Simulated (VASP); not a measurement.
LaCuTe₂ (strained I-III-VI2 or I-V-VI2 ordering on rocksalt lattice): one PBE single-point calculation in two programs

```
Cu La Te
1.0
     2.19311    1.29204    6.74954
    -2.19311    1.29204    6.74954
     0.00000   -2.58407    6.74954
Cu La Te
1 1 2
Direct
  0.00000 0.00000 0.00000
  0.50000 0.50000 0.50000
  0.26481 0.26481 0.25450
  0.73519 0.73519 0.74550
```

Each program uses its own PAW datasets. VASP's cell holds 34 valence electrons and the unnamed code's 62. The unnamed code's stress includes a Pulay correction; VASP's doesn't.

Cutoffs: 520 eV in VASP, 420 eV in the unnamed code. k meshes: 6×6×6 and 6×6×6.

```
                                VASP    unnamed
gap between bands v and c    0.64 eV    0.64 eV
         least direct gap    1.17 eV    1.16 eV
                 pressure    1.1 GPa    1.1 GPa
            largest force  0.05 eV/Å  0.07 eV/Å
```

Band v is the last that the valence electrons fill when counted band by band, and c is the next. Levels in eV from the top of v, the unnamed code:

```tsv
point	v−1	v	c	c+1
Γ	-0.78	-0.24	1.57	1.84
T	-0.10	-0.01	1.50	1.77
H_2	-0.48	-0.18	1.58	1.64
H_0	-0.56	-0.15	1.54	1.64
L	-0.29	-0.07	1.31	1.97
S_0	-0.65	-0.18	1.50	1.79
S_2	-0.60	-0.18	1.52	1.80
F	-0.75	-0.52	0.70	1.49
```

VASP:

```json
{"point": "Γ", "v−1": "-0.77", "v": "-0.22", "c": "1.58", "c+1": "1.84"}
{"point": "T", "v−1": "-0.10", "v": "-0.01", "c": "1.50", "c+1": "1.77"}
{"point": "H_2", "v−1": "-0.48", "v": "-0.18", "c": "1.59", "c+1": "1.67"}
{"point": "H_0", "v−1": "-0.57", "v": "-0.15", "c": "1.55", "c+1": "1.67"}
{"point": "L", "v−1": "-0.29", "v": "-0.07", "c": "1.32", "c+1": "2.03"}
{"point": "S_0", "v−1": "-0.65", "v": "-0.18", "c": "1.51", "c+1": "1.83"}
{"point": "S_2", "v−1": "-0.60", "v": "-0.18", "c": "1.53", "c+1": "1.84"}
{"point": "F", "v−1": "-0.75", "v": "-0.52", "c": "0.70", "c+1": "1.50"}
```

Forces (eV/Å), VASP:

| atom | Fx | Fy | Fz |
| --- | --- | --- | --- |
| Cu | 0.000 | 0.000 | 0.000 |
| La | 0.000 | 0.000 | 0.000 |
| Te | 0.000 | -0.003 | 0.054 |
| Te | 0.000 | 0.003 | -0.054 |

unnamed code:

```
atom     Fx      Fy      Fz
  Cu  0.000   0.000   0.000
  La  0.000   0.000   0.000
  Te  0.000  -0.003   0.065
  Te  0.000   0.003  -0.065
```

Time and hardware: the PBE single point behind this (4 atoms in its input) took 14 min of wall time on one MPI rank of Intel Xeon Platinum 8488C. Launch command: `mpirun -np 1 vasp_std`. The host was shared, so the time is rough.
